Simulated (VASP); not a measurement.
These are PBE GGA, VASP's PBE PAW potentials (set 64) (plane waves; VASP) values and carry that method's errors.

VASP input:

**INCAR**
```
SYSTEM = VN
PREC = Accurate
ENCUT = 400
EDIFF = 1E-6
NELM = 100
ALGO = Normal
LREAL = .FALSE.
LASPH = .TRUE.
ISMEAR = 1
SIGMA = 0.05
GGA = PE
LMAXMIX = 4
LWAVE = .FALSE.
LCHARG = .FALSE.
ISIF = 2
```

POSCAR:
```
VN
1
    0.0000000000     2.0624650000     2.0624650000
    2.0624650000     0.0000000000     2.0624650000
    2.0624650000     2.0624650000     0.0000000000
V N
1 1
Direct
  0.0000000000   0.0000000000   0.0000000000
  0.5000000000   0.5000000000   0.5000000000
```

### KPOINTS
```
Automatic mesh
0
Gamma
9 9 9
0 0 0
```

POTCAR, in this order: V_sv N (PBE.64 set). Program: vasp_std.

At this cut-off the stress carries a Pulay error, which pulls relaxed volumes low.

Problem. Predict the energy per atom (σ→0), pressure, band gap (on the k-mesh).

Solution. 
```json
{
 "energy per atom (σ→0)": "-9.644 eV/atom",
 "band gap (on the k-mesh)": "none (metal, semimetal or under 0.01 eV)",
 "pressure": "-6.46 GPa"
}
```

File OSZICAR:
```
...
DAV:   8    -0.193138228112E+02    0.13724E+00   -0.89584E-01   995   0.140E+01    0.139E+00
DAV:   9    -0.192890903977E+02    0.24732E-01   -0.67435E-02  1017   0.379E+00    0.344E-01
DAV:  10    -0.192881556242E+02    0.93477E-03   -0.61392E-03   960   0.978E-01    0.303E-01
DAV:  11    -0.192879424774E+02    0.21315E-03   -0.16762E-03   930   0.537E-01    0.142E-01
DAV:  12    -0.192879117615E+02    0.30716E-04   -0.19330E-04   920   0.191E-01    0.140E-02
DAV:  13    -0.192879131623E+02   -0.14008E-05   -0.23943E-06   945   0.181E-02    0.641E-03
DAV:  14    -0.192879129537E+02    0.20861E-06   -0.27499E-07   455   0.686E-03
   1 F= -.19287913E+02 E0= -.19287423E+02  d E =-.147096E-02
```

The structure comes from a computed database's VN entry; how it stands against other phases isn't given here. The cell was not relaxed at this level. The run is not spin-polarised, so no magnetic state was tried. VASP warned that the highest band is occupied, so more bands are needed.
